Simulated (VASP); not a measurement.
Computed with r2SCAN meta-GGA, VASP's PBE PAW potentials (set 64) (plane waves; VASP).

A VASP calculation is set up with these files.

### KPOINTS
```
Automatic mesh
0
Gamma
14 14 14
0 0 0
```

### POSCAR
```
Ta
1
   -1.6409720092     1.6409720092     1.6409720092
    1.6409720092    -1.6409720092     1.6409720092
    1.6409720092     1.6409720092    -1.6409720092
Ta
1
Direct
  0.0000000000   0.0000000000   0.0000000000
```

**INCAR**
```
! general
SYSTEM =Ta
PREC   =Accurate
ENCUT  =480
LREAL  =.FALSE.
LASPH  =.TRUE.

! electronic loop
EDIFF  =1E-7
NELM   =100
ALGO   =Normal
LMAXMIX=6
LMIXTAU=.TRUE.

! smearing
ISMEAR =1
SIGMA  =0.1

! functional
METAGGA=R2SCAN

! ions
IBRION =2
NSW    =40
ISIF   =3
EDIFFG =-0.01
PSTRESS=50

! output
LWAVE  =.FALSE.
LCHARG =.FALSE.
```

POTCAR, in this order: Ta_pv (PBE.64 set). Program: vasp_std.

Unless said otherwise, spin-orbit coupling is left out, though it shifts the bands of the heavy elements here.

Question: Estimate the energy per atom (σ→0), band gap (on the k-mesh).

Answer: 
```json
{
  "energy per atom (σ→0)": "-48.581 eV/atom",
  "band gap (on the k-mesh)": "none (metal, semimetal or under 0.01 eV)"
}
```

**OSZICAR**
```
...
DAV:  15    -0.485807062845E+02    0.19826E-05   -0.48422E-07  1969   0.937E-03    0.155E-02
DAV:  16    -0.485807056270E+02    0.65754E-06   -0.56367E-06  1953   0.327E-02    0.191E-03
DAV:  17    -0.485807051960E+02    0.43104E-06   -0.18159E-07  1572   0.639E-03    0.145E-03
DAV:  18    -0.485807055378E+02   -0.34188E-06   -0.29838E-08   956   0.253E-03    0.440E-04
DAV:  19    -0.485807051432E+02    0.39465E-06   -0.44723E-09   951   0.108E-03    0.238E-04
DAV:  20    -0.485807053734E+02   -0.23019E-06   -0.73248E-10   950   0.367E-04    0.206E-04
DAV:  21    -0.485807052799E+02    0.93497E-07   -0.23183E-10   948   0.228E-04
   1 F= -.48029107E+02 E0= -.48029090E+02  d E =-.480291E+02
```

The compound is Ta in the bcc structure. It was relaxed first under an external pressure of 5 GPa. With PSTRESS set, F and E0 in the last line of OSZICAR include the PV term, so they are enthalpies and lie above the energy.
